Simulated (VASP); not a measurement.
Calculation: PBE GGA, VASP's PBE PAW potentials (set 64) (plane waves; VASP 6.6.1).

VASP ran on this input.

**INCAR**
```
ALGO  =  Normal
EDIFF  =  1E-6
ENCUT  =  520
GGA  =  PE
ISIF  =  2
ISMEAR  =  1
LASPH  =  .True.
LCHARG  =  .False.
LMAXMIX  =  4
LREAL  =  .False.
LWAVE  =  .False.
NELM  =  100
PREC  =  Accurate
SIGMA  =  0.01
SYSTEM  =  LiI
```

POSCAR:
```
LiI
1
    0.0000000000     3.0100000000     3.0100000000
    3.0100000000     0.0000000000     3.0100000000
    3.0100000000     3.0100000000     0.0000000000
Li I
1 1
Direct
  0.0000000000   0.0000000000   0.0000000000
  0.5000000000   0.5000000000   0.5000000000
```

File KPOINTS:
```
K-points
0
G
  7 7 7
0 0 0
```

POTCAR, in this order: Li_sv I (PBE.64 set). Program: vasp_std.

Unless said otherwise, spin-orbit coupling is left out, though it shifts the bands of the heavy elements here.

Problem. Estimate the energy per atom (σ→0), band gap (on the k-mesh).

Solution. 
energy per atom (σ→0): -2915 meV/atom
band gap (on the k-mesh): 4.26 eV

File OSZICAR:
```
...
DAV:   7    -0.582989739247E+01   -0.51210E-02   -0.32804E-02   471   0.117E+00    0.324E-01
DAV:   8    -0.583067800510E+01   -0.78061E-03   -0.41539E-03   420   0.471E-01    0.659E-02
DAV:   9    -0.583068466084E+01   -0.66557E-05   -0.91261E-05   503   0.876E-02    0.527E-02
DAV:  10    -0.583068541212E+01   -0.75128E-06   -0.26311E-05   420   0.405E-02    0.319E-02
DAV:  11    -0.583069632033E+01   -0.10908E-04   -0.19455E-05   385   0.355E-02    0.854E-03
DAV:  12    -0.583069973435E+01   -0.34140E-05   -0.39607E-07   362   0.640E-03    0.218E-03
DAV:  13    -0.583069915541E+01    0.57894E-06   -0.16509E-07   250   0.371E-03
   1 F= -.58306992E+01 E0= -.58307059E+01  d E =0.201879E-04
```

The compound is LiI in the rock salt structure. The cell was not relaxed at this level. The run is one of a series of settings (ISMEAR = 1, SIGMA = 0.01 against the base run), some of them coarse on purpose.
